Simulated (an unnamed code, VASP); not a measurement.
# Li2SnP2 in two plane-wave programs

Wanted: the spread between two codes on one cell, functional and k mesh. The cell is taken from a series of runs on this material, whose earlier steps may have relaxed, scaled, displaced or heated it; both programs get it as it stands.

Calculated with the unnamed code; plane waves, with VASP 6.6.1 beside it; PBEsol.

### 1. The structure

The structure is trigonal, space group P-3m1 (No. 164). Conventional cell: a = 4.099 Å, b = 4.099 Å, c = 6.424 Å, α = 90.00°, β = 90.00°, γ = 120.00°. Sn has 6 P at 2.82 Å nearest. Nearest to P lie 4 Li at 2.49 to 2.53 Å and 3 Sn at 2.82 Å. Nearest to Li lie 4 P at 2.49 to 2.53 Å. Farther neighbours are not listed.

### 2. VASP: relaxation of cell and atoms, PBEsol

The relaxed volume is the usual yardstick between codes: in a stiff, nearly cubic crystal its relative difference is about their pressure difference at one cell divided by the bulk modulus.

Lines of VASP's logs that name or quote its potential files are left out.

The input, INCAR:

```
ALGO = Normal
EDIFF = 1E-6
EDIFFG = -0.015
ENCUT = 600
GGA = PS
IBRION = 2
ISIF = 3
ISMEAR = -1
LASPH = T
LCHARG = F
LREAL = F
LWAVE = F
NELM = 100
NSW = 90
PREC = Accurate
SIGMA = 0.05
```

The input, POSCAR:

```
Li2SnP2
1.0
    4.0990000000      0.0000000000      0.0000000000
   -2.0495000000      3.5498381300      0.0000000000
    0.0000000000      0.0000000000      6.4240000000
Sn P Li
1 2 2
Direct
    0.0000000000      0.0000000000      0.0000000000
    0.3333333330      0.6666666670      0.2375000000
    0.6666666670      0.3333333330      0.7625000000
    0.3333333330      0.6666666670      0.6246000000
    0.6666666670      0.3333333330      0.3754000000
```

The input, KPOINTS:

```
k-points
0
Gamma
  8 8 4
```

The projector-augmented-wave data sets are Sn_d, P and Li_sv (PBE family, release 64).

Command:

```console
mpirun -np 1 vasp_std > vasp.out
```

Numbers of over 12 decimals in the logs are rounded to 6 here.

The program printed:

```text
[banner, memory and clock lines left out]
POSCAR found type information on POSCAR SnP Li
 POSCAR found :  3 types and       5 ions
|                                                                             |
|                                                                             |
|     You enforced a specific xc type in the INCAR file but a different       |
|     [... a line on the potential file left out ...]
|     I HOPE YOU KNOW WHAT YOU ARE DOING!                                     |
|                                                                             |

 LDA part: xc-table for (Slater+PW92), standard interpolation
 POSCAR, INCAR and KPOINTS ok, starting setup
 FFT: planning ... GRIDC
 FFT: planning ... GRID_SOFT
 FFT: planning ... GRID
 WAVECAR not read
 entering main loop
N       E                     dE             d eps       ncg     rms          rms(c)
DAV:   1     0.214887605778E+03    0.21489E+03   -0.15159E+04  1330   0.193E+03
DAV:   2     0.685726802482E+01   -0.20803E+03   -0.20200E+03  1360   0.439E+02
DAV:   3    -0.186542962659E+02   -0.25512E+02   -0.24588E+02  2056   0.125E+02
DAV:   4    -0.218387829567E+02   -0.31845E+01   -0.31699E+01  2119   0.327E+01
DAV:   5    -0.220494840443E+02   -0.21070E+00   -0.21038E+00  1961   0.840E+00    0.510E+00
DAV:   6    -0.210751114570E+02    0.97437E+00   -0.32008E+00  1756   0.140E+01    0.304E+00
DAV:   7    -0.210690527530E+02    0.60587E-02   -0.49899E-01  1524   0.343E+00    0.143E+00
DAV:   8    -0.210644987017E+02    0.45541E-02   -0.37886E-02  1664   0.167E+00    0.522E-01
DAV:   9    -0.210641191408E+02    0.37956E-03   -0.64451E-03  1734   0.597E-01    0.137E-01
DAV:  10    -0.210641343012E+02   -0.15160E-04   -0.52514E-04  1576   0.161E-01    0.732E-02
DAV:  11    -0.210642147607E+02   -0.80459E-04   -0.16974E-04  1865   0.827E-02    0.113E-02
DAV:  12    -0.210642175379E+02   -0.27772E-05   -0.16016E-05  1581   0.328E-02    0.140E-02
DAV:  13    -0.210642176568E+02   -0.11895E-06   -0.21619E-06  1270   0.106E-02
   1 F= -.21064218E+02 E0= -.21059449E+02  d E =-.210642E+02
[... from here on, the cycles between the ionic steps are left out ...]
   2 F= -.21205204E+02 E0= -.21201620E+02  d E =-.140986E+00
   3 F= -.21212081E+02 E0= -.21208660E+02  d E =-.147864E+00
   4 F= -.21237347E+02 E0= -.21234089E+02  d E =-.252658E-01
   5 F= -.21252023E+02 E0= -.21248771E+02  d E =-.399415E-01
   6 F= -.21252327E+02 E0= -.21249145E+02  d E =-.402453E-01
   7 F= -.21258524E+02 E0= -.21255188E+02  d E =-.619792E-02
   8 F= -.21261660E+02 E0= -.21258057E+02  d E =-.933315E-02
   9 F= -.21263136E+02 E0= -.21259601E+02  d E =-.147652E-02
  10 F= -.21263382E+02 E0= -.21259883E+02  d E =-.172182E-02
       N       E                     dE             d eps       ncg     rms          rms(c)
DAV:   1    -0.212633751324E+02    0.65534E-05   -0.59691E-01  1330   0.657E+00    0.179E-01
DAV:   2    -0.212641946998E+02   -0.81957E-03   -0.14898E-02  1595   0.105E+00    0.998E-02
DAV:   3    -0.212640742110E+02    0.12049E-03   -0.11138E-03  2163   0.301E-01    0.567E-02
DAV:   4    -0.212640318528E+02    0.42358E-04   -0.11668E-04  1783   0.127E-01    0.171E-02
DAV:   5    -0.212640262164E+02    0.56365E-05   -0.17130E-05  2086   0.381E-02    0.614E-03
DAV:   6    -0.212640251853E+02    0.10311E-05   -0.22622E-06  1181   0.110E-02    0.171E-03
DAV:   7    -0.212640251061E+02    0.79199E-07   -0.32428E-07   770   0.541E-03
  11 F= -.21264025E+02 E0= -.21260439E+02  d E =-.643551E-03
[... lines that VASP prints between these steps are left out, but for these:]
 ZBRENT: interpolating
 reached required accuracy - stopping structural energy minimisation
```

Hardware: 1 MPI rank of an x86-64 processor (model not recorded), shared host.

OUTCAR, selected parts (step 2):

```text
 ion  position               nearest neighbor table
   1  0.000  0.000  0.000-   2 2.82   3 2.82   2 2.82   3 2.82   3 2.82   2 2.82
   2  0.333  0.667  0.237-   4 2.49   5 2.53   5 2.53   5 2.53   1 2.82   1 2.82   1 2.82
   3  0.667  0.333  0.763-   5 2.49   4 2.53   4 2.53   4 2.53   1 2.82   1 2.82   1 2.82
   4  0.333  0.667  0.625-   2 2.49   3 2.53   3 2.53   3 2.53
   5  0.667  0.333  0.375-   3 2.49   2 2.53   2 2.53   2 2.53

----------------------------------------------------------------------------------------

  volume of cell :      93.4743

  direct lattice vectors                    reciprocal lattice vectors
     4.099000000  0.000000000  0.000000000     0.243961942  0.140851493  0.000000000
    -2.049500000  3.549838130  0.000000000     0.000000000  0.281702986  0.000000000
     0.000000000  0.000000000  6.424000000     0.000000000  0.000000000  0.155666252

 Following reciprocal coordinates:
            Coordinates               Weight
  0.000000  0.000000  0.000000      1.000000
  0.125000  0.000000  0.000000      6.000000
  0.250000  0.000000  0.000000      6.000000
  0.375000  0.000000  0.000000      6.000000
  0.500000  0.000000  0.000000      3.000000
  0.125000  0.125000  0.000000      6.000000
  0.250000  0.125000  0.000000     12.000000
  0.375000  0.125000  0.000000     12.000000
  0.250000  0.250000  0.000000      6.000000
  0.375000  0.250000  0.000000      6.000000
  0.000000  0.000000  0.250000      2.000000
  0.125000  0.000000  0.250000      6.000000
  0.000000  0.125000  0.250000      6.000000
  0.250000  0.000000  0.250000      6.000000
  0.000000  0.250000  0.250000      6.000000
  0.375000  0.000000  0.250000      6.000000
  0.000000  0.375000  0.250000      6.000000
  0.500000  0.000000  0.250000      6.000000
[...]
13       3.4595      2.00000
     14       4.5600      2.00000
     15       5.1620      1.98156
     16       6.5745      0.00000
     17       8.0955      0.00000
     18       9.0935      0.00000
     19       9.1362      0.00000

 k-point    15 :       0.0000    0.2500    0.2500
  band No.  band energies     occupation
      1     -39.5744      2.00000
      2     -39.5474      2.00000
      3     -16.0306      2.00000
      4     -16.0039      2.00000
      5     -15.9877      2.00000
      6     -15.9743      2.00000
      7     -15.9714      2.00000
      8      -6.0972      2.00000
      9      -4.2305      2.00000
     10      -0.2753      2.00000
     11       1.9818      2.00000
     12       3.1911      2.00000
     13       3.5190      2.00000
     14       4.1176      2.00000
     15       4.9912      1.99939
     16       6.1354      0.00000
     17       8.8637      0.00000
     18       9.5858      0.00000
     19       9.8803      0.00000

 k-point    16 :       0.3750    0.0000    0.2500
  band No.  band energies     occupation
      1     -39.5695      2.00000
      2     -39.5517      2.00000
      3     -16.0420      2.00000
      4     -16.0004      2.00000
      5     -15.9934      2.00000
      6     -15.9638      2.00000
      7     -15.9619      2.00000
      8      -5.2933      2.00000
      9      -3.9910      2.00000
     10      -1.0735      2.00000
     11       0.8209      2.00000
     12       2.6706      2.00000
     13       2.9640      2.00000
     14       4.4228      2.00000
     15       4.8581      1.99996
     16       5.8591      0.00019
     17       7.6164      0.00000
     18       8.8615      0.00000
     19       9.3061      0.00000

 k-point    17 :       0.0000    0.3750    0.2500
  band No.  band energies     occupation
      1     -39.5695      2.00000
      2     -39.5517      2.00000
      3     -16.0420      2.00000
      4     -16.0004      2.00000
      5     -15.9934      2.00000
      6     -15.9638      2.00000
      7     -15.9619      2.00000
      8      -5.2937      2.00000
      9      -3.9791      2.00000
     10      -1.1978      2.00000
     11       1.1097      2.00000
     12       2.7536      2.00000
     13       2.9880      2.00000
     14       3.9555      2.00000
     15       4.7821      1.99999
     16       5.5721      0.05724
     17       8.4380      0.00000
     18       9.3443      0.00000
     19       9.6443      0.00000

 [... further k-points ...]

------------------------ aborting loop because EDIFF is reached ----------------------------------------

  FORCE on cell =-STRESS in cart. coord.  units (eV):
  Direction    XX          YY          ZZ          XY          YZ          ZX
  --------------------------------------------------------------------------------------
  augment   194.93248   194.93242   195.02725    -0.00005    -0.00000     0.00000
  -------------------------------------------------------------------------------------
  Total        0.0107180      0.0107180     -0.0297808     -0.0000000     -0.0000000      0.0000000
  in kB        0.1962198      0.1962198     -0.5452094     -0.0000000     -0.0000000      0.0000000
  external PRESSURE =      -0.0509233 kB  Pullay stress =       0.0000000 kB

 VOLUME and BASIS-vectors are now :
 -----------------------------------------------------------------------------
  energy-cutoff  :      600.00
  volume of cell :       87.52
      direct lattice vectors                 reciprocal lattice vectors
     3.896062429 -0.000000000 -0.000000000     0.256669398  0.148188146 -0.000000000
    -1.948031214  3.374089038  0.000000000     0.000000000  0.296376293 -0.000000000
    -0.000000000  0.000000000  6.657342066     0.000000000  0.000000000  0.150210097

 POSITION                                       TOTAL-FORCE (eV/Angst)
 -----------------------------------------------------------------------------------
     -1.94803      3.37409      0.00000         0.000000      0.000000     -0.000000
     -0.00000      2.24939      1.51205         0.000000     -0.000000     -0.004805
      1.94803      1.12470      5.14529        -0.000000      0.000000      0.004805
     -0.00000      2.24939      4.09248        -0.000000      0.000000      0.004198
      1.94803      1.12470      2.56487         0.000000     -0.000000     -0.004198
 -----------------------------------------------------------------------------------
    total drift:                                0.000000      0.000000     -0.000000

  FREE ENERGIE OF THE ION-ELECTRON SYSTEM (eV)
  ---------------------------------------------------
  free  energy   TOTEN  =       -21.2640251061 eV

  energy  without entropy=      -21.2568523257  energy(sigma->0) =      -21.26043872

 reached required accuracy - stopping structural energy minimisation

[... 7 further parts left out ...]
```

(Continued in part 2 of 2.)

[Lines on the potential files, build, host, timing and source positions are cut from VASP's logs without a mark.]

[Logs are printed without paths, hosts, clocks, repeated set-up lines and the standing remarks that a program may print on its own settings, such as how far it seeks lower states.]

[Hosts, paths, dates, database ids (printed as entryN), source tags and the programs' standing remarks are cut or masked in the printed files.]

[VASP runs that did not converge can be left out without a line of their own.]
